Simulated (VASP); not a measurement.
Given:

```
AsB
1.0
    4.81641     0.00000     0.00000
    0.00000     3.40572     0.00000
    0.00000     0.00000    32.14285
B As
10 10
Direct
  0.94618   0.00000   0.72675
  0.50761   0.50000   0.68614
  0.00621   0.00000   0.63231
  0.50826   0.50000   0.57965
  0.00805   0.00000   0.52652
  0.50805   0.50000   0.47348
  0.00826   0.00000   0.42035
  0.50621   0.50000   0.36769
  0.00761   0.00000   0.31386
  0.44618   0.50000   0.27325
  0.26220   0.00000   0.68580
  0.73825   0.50000   0.74401
  0.25835   0.00000   0.57954
  0.75685   0.50000   0.63302
  0.25804   0.00000   0.47340
  0.75804   0.50000   0.52660
  0.25685   0.00000   0.36698
  0.75835   0.50000   0.42046
  0.23825   0.00000   0.25599
  0.76220   0.50000   0.31420
```

The numbers are results of PBE GGA, VASP's PBE PAW potentials (set 64) (plane waves; VASP), not measurements. Settings: PREC = Normal, LREAL = Auto, 450 eV cut-off, 4×6×1 Γ-centred mesh, Gaussian smearing of 0.050 eV, potentials B As.

**Question.** Predict the energy per atom (σ→0).

**Answer.** 
```json
{
 "energy per atom (σ→0)": "-5.556 eV/atom"
}
```

Only differences to runs with the same potentials and settings are physical.

The cell is a thin slab with vacuum, built from BAs (zinc blende): (110) face.
